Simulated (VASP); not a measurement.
Method: optB88-vdW, VASP's PBE PAW potentials (set 64) (plane waves; VASP 6.6.1).

Input for VASP

**INCAR**
```
! general
SYSTEM    =  ZrSe2
PREC      =  Accurate
ENCUT     =  480
LREAL     =  .False.   ! projection in real space or not
LASPH     =  .True.   ! aspherical one-centre terms

! electronic loop
EDIFF     =  1E-6
NELM      =  100
ALGO      =  Normal   ! blocked Davidson
LMAXMIX   =  4   ! l cut-off of mixed one-centre charges

! smearing
ISMEAR    =  0
SIGMA     =  0.05   ! width (eV)

! functional
GGA       =  BO
LUSE_VDW  =  .True.
AGGAC     =  0.0
PARAM1    =  0.1833333333
PARAM2    =  0.22

! ions
IBRION    =  2
NSW       =  60
ISIF      =  3   ! ions, shape and volume
EDIFFG    =  -0.02   ! ionic stop

! output
LWAVE     =  .False.
LCHARG    =  .False.
```

### POSCAR
```
ZrSe2
1
    3.7512704256    -0.0000000000    -0.0000000000
   -1.8756352128     3.2486957094     0.0000000000
   -0.0000000000    -0.0000000000     6.1596239355
Zr Se
1 2
Direct
  0.0000000000   0.0000000000   0.0000000000
  0.3333330000   0.6666670000   0.2558384124
  0.6666670000   0.3333330000   0.7441615876
```

KPOINTS:
```
Automatic mesh
0
Gamma
6 6 4
0 0 0
```

POTCAR, in this order: Zr_sv Se (PBE.64 set). Program: vasp_std.

Output

File OUTCAR:
```
 ion  position               nearest neighbor table
   1  0.000  0.000  0.000-   2 2.68   3 2.68   3 2.68   2 2.68   3 2.68   2 2.68
   2  0.333  0.667  0.256-   1 2.68   1 2.68   1 2.68
   3  0.667  0.333  0.744-   1 2.68   1 2.68   1 2.68
  LATTYP: Found a hexagonal cell.
 ALAT       =     3.7512704256
 C/A-ratio  =     1.6420101024
 Subroutine PRICEL returns:
 Original cell was already a primitive cell.
 Subroutine GETGRP returns: Found 12 space group operations
The static configuration has the point symmetry D_3d.
The dynamic configuration has the point symmetry D_3d.
 Subroutine INISYM returns: Found 12 space group operations
 Subroutine IBZKPT returns following result:
 Found     24 irreducible k-points:

 Following reciprocal coordinates:
            Coordinates               Weight
  0.000000  0.000000  0.000000      1.000000
  0.166667  0.000000  0.000000      6.000000
  0.333333 -0.000000  0.000000      6.000000
  0.500000 -0.000000  0.000000      3.000000
  0.166667  0.166667  0.000000      6.000000
  0.333333  0.166667  0.000000     12.000000
  0.333333  0.333333  0.000000      2.000000
  0.000000  0.000000  0.250000      2.000000
  0.166667  0.000000  0.250000      6.000000
  0.000000  0.166667  0.250000      6.000000
  0.333333 -0.000000  0.250000      6.000000
  0.000000  0.333333  0.250000      6.000000
  0.500000 -0.000000  0.250000      6.000000
  0.166667  0.166667  0.250000     12.000000
  0.333333  0.166667  0.250000     12.000000
 -0.166667  0.500000  0.250000     12.000000
  0.333333  0.333333  0.250000      4.000000
  0.000000  0.000000  0.500000      1.000000
  0.166667  0.000000  0.500000      6.000000
  0.333333 -0.000000  0.500000      6.000000
  0.500000 -0.000000  0.500000      3.000000
  0.166667  0.166667  0.500000      6.000000
...
```

**OSZICAR**
```
       N       E                     dE             d eps       ncg     rms          rms(c)
DAV:   1     0.174968670839E+03    0.17497E+03   -0.11480E+04   768   0.129E+03
DAV:   2    -0.567909938674E+01   -0.18065E+03   -0.17905E+03  1016   0.300E+02
DAV:   3    -0.151157820704E+02   -0.94367E+01   -0.94228E+01  1376   0.635E+01
DAV:   4    -0.153254995006E+02   -0.20972E+00   -0.20968E+00   968   0.824E+00
DAV:   5    -0.153297224091E+02   -0.42229E-02   -0.42228E-02  1248   0.923E-01    0.137E+01
DAV:   6    -0.137034140399E+02    0.16263E+01   -0.82245E+00   960   0.147E+01    0.557E+00
DAV:   7    -0.136527277094E+02    0.50686E-01   -0.51494E-01   936   0.431E+00    0.271E+00
DAV:   8    -0.136549325156E+02   -0.22048E-02   -0.10325E-01   992   0.199E+00    0.533E-01
DAV:   9    -0.136563888070E+02   -0.14563E-02   -0.10653E-02  1008   0.800E-01    0.214E-01
DAV:  10    -0.136566619586E+02   -0.27315E-03   -0.94130E-04  1168   0.261E-01    0.765E-02
DAV:  11    -0.136566449334E+02    0.17025E-04   -0.31864E-05   992   0.442E-02    0.251E-02
DAV:  12    -0.136566525294E+02   -0.75960E-05   -0.20742E-05   928   0.363E-02    0.654E-03
DAV:  13    -0.136566526491E+02   -0.11966E-06   -0.37382E-07   688   0.451E-03
   1 F= -.13656653E+02 E0= -.13656651E+02  d E =-.136567E+02
       N       E                     dE             d eps       ncg     rms          rms(c)
DAV:   1    -0.141502087836E+02   -0.49356E+00   -0.17002E+01   808   0.373E+01    0.629E+00
DAV:   2    -0.137496012350E+02    0.40061E+00   -0.14975E+00   784   0.112E+01    0.219E+00
DAV:   3    -0.136388813953E+02    0.11072E+00   -0.36980E-01  1096   0.412E+00    0.541E-01
DAV:   4    -0.136430623334E+02   -0.41809E-02   -0.33353E-02  1296   0.110E+00    0.510E-01
DAV:   5    -0.136470035156E+02   -0.39412E-02   -0.39497E-03  1304   0.349E-01    0.250E-01
DAV:   6    -0.136492429171E+02   -0.22394E-02   -0.69856E-03  1232   0.439E-01    0.522E-02
DAV:   7    -0.136492523247E+02   -0.94075E-05   -0.20207E-04   872   0.114E-01    0.194E-02
DAV:   8    -0.136492518165E+02    0.50823E-06   -0.18984E-05  1192   0.315E-02    0.858E-03
DAV:   9    -0.136492534175E+02   -0.16011E-05   -0.24536E-06   568   0.127E-02    0.308E-03
DAV:  10    -0.136492533166E+02    0.10093E-06   -0.33259E-07   456   0.469E-03
   2 F= -.13649253E+02 E0= -.13649253E+02  d E =0.739933E-02
       N       E                     dE             d eps       ncg     rms          rms(c)
DAV:   1    -0.138354547571E+02   -0.18620E+00   -0.51416E+00   792   0.202E+01    0.369E+00
DAV:   2    -0.137035898266E+02    0.13186E+00   -0.34332E-01   792   0.555E+00    0.120E+00
DAV:   3    -0.136740332226E+02    0.29557E-01   -0.14931E-01  1088   0.258E+00    0.469E-01
DAV:   4    -0.136764418084E+02   -0.24086E-02   -0.71186E-03  1008   0.491E-01    0.271E-01
DAV:   5    -0.136782075582E+02   -0.17657E-02   -0.66023E-03  1288   0.399E-01    0.887E-02
DAV:   6    -0.136783132433E+02   -0.10569E-03   -0.22229E-04  1048   0.105E-01    0.384E-02
DAV:   7    -0.136783133111E+02   -0.67781E-07   -0.27795E-05  1128   0.359E-02    0.162E-02
DAV:   8    -0.136783110070E+02    0.23041E-05   -0.48299E-06   936   0.178E-02    0.359E-03
DAV:   9    -0.136783108493E+02    0.15769E-06   -0.53449E-07   408   0.535E-03
   3 F= -.13678311E+02 E0= -.13678311E+02  d E =-.216582E-01
       N       E                     dE             d eps       ncg     rms          rms(c)
DAV:   1    -0.136783517156E+02   -0.40709E-04   -0.14716E-03   808   0.344E-01    0.618E-02
DAV:   2    -0.136783154115E+02    0.36304E-04   -0.10675E-04   824   0.972E-02    0.204E-02
DAV:   3    -0.136783070406E+02    0.83709E-05   -0.39304E-05  1104   0.421E-02    0.711E-03
DAV:   4    -0.136783079855E+02   -0.94495E-06   -0.18556E-06   800   0.804E-03
   4 F= -.13678308E+02 E0= -.13678308E+02  d E =-.216553E-01
       N       E                     dE             d eps       ncg     rms          rms(c)
DAV:   1    -0.136799824810E+02   -0.16754E-02   -0.62299E-02   768   0.208E+00    0.180E-01
DAV:   2    -0.136791409607E+02    0.84152E-03   -0.34858E-03   912   0.347E-01    0.928E-02
DAV:   3    -0.136789645003E+02    0.17646E-03   -0.46326E-04   960   0.163E-01    0.429E-02
DAV:   4    -0.136789335866E+02    0.30914E-04   -0.89978E-05  1200   0.656E-02    0.240E-02
DAV:   5    -0.136789321833E+02    0.14033E-05   -0.90125E-06   952   0.219E-02    0.685E-03
DAV:   6    -0.136789319213E+02    0.26192E-06   -0.12140E-06   488   0.827E-03
   5 F= -.13678932E+02 E0= -.13678932E+02  d E =-.623936E-03
       N       E                     dE             d eps       ncg     rms          rms(c)
DAV:   1    -0.136796666344E+02   -0.73445E-03   -0.34418E-02   768   0.155E+00    0.134E-01
DAV:   2    -0.136791995141E+02    0.46712E-03   -0.19080E-03   896   0.257E-01    0.683E-02
DAV:   3    -0.136791031604E+02    0.96354E-04   -0.25370E-04   952   0.120E-01    0.315E-02
DAV:   4    -0.136790865969E+02    0.16564E-04   -0.48251E-05  1200   0.481E-02    0.177E-02
DAV:   5    -0.136790857265E+02    0.87036E-06   -0.50618E-06   960   0.164E-02
   6 F= -.13679086E+02 E0= -.13679086E+02  d E =-.777741E-03
```

**OUTCAR**
```
------------------------ aborting loop because EDIFF is reached ----------------------------------------
  FORCE on cell =-STRESS in cart. coord.  units (eV):
  Direction    XX          YY          ZZ          XY          YZ          ZX
  --------------------------------------------------------------------------------------
  Total        0.0234811      0.0234812      0.0166616     -0.0000000      0.0000000     -0.0000000
  in kB        0.4862138      0.4862138      0.3450049     -0.0000000      0.0000000     -0.0000000
  external PRESSURE =       0.4391442 kB  Pullay stress =       0.0000000 kB
  volume of cell :       77.38
      direct lattice vectors                 reciprocal lattice vectors
     3.800545147 -0.000000000 -0.000000000     0.263120148  0.151912477  0.000000000
    -1.900272574  3.291368879 -0.000000000     0.000000000  0.303824955  0.000000000
     0.000000000 -0.000000000  6.185576636     0.000000000  0.000000000  0.161666415
  FREE ENERGIE OF THE ION-ELECTRON SYSTEM (eV)
  ---------------------------------------------------
  free  energy   TOTEN  =       -13.6790857265 eV

  energy  without entropy=      -13.6790853090  energy(sigma->0) =      -13.67908552

 reached required accuracy - stopping structural energy minimisation
```
(Selected blocks of OUTCAR.)

**CONTCAR**
```
ZrSe2
   1.00000000000000
     3.8005451471651197   -0.0000000000000000   -0.0000000000000000
    -1.9002725735825599    3.2913688789181701   -0.0000000000000000
     0.0000000000000000   -0.0000000000000000    6.1855766357701230
  Zr              Se
     1     2
Direct
     0.0000000000000000    0.0000000000000000    1.0000000000000000
     0.3333330000000032    0.6666669999999968    0.2564772664884600
     0.6666669999999968    0.3333330000000032    0.7435227335115401
```

Energy and stress use the plane-wave basis of the starting cell.

The compound is ZrSe2 in the 1T layered structure. This run relaxes it. Symmetry was kept, so distortions that lower it aren't found. The start is the result of an earlier pass.
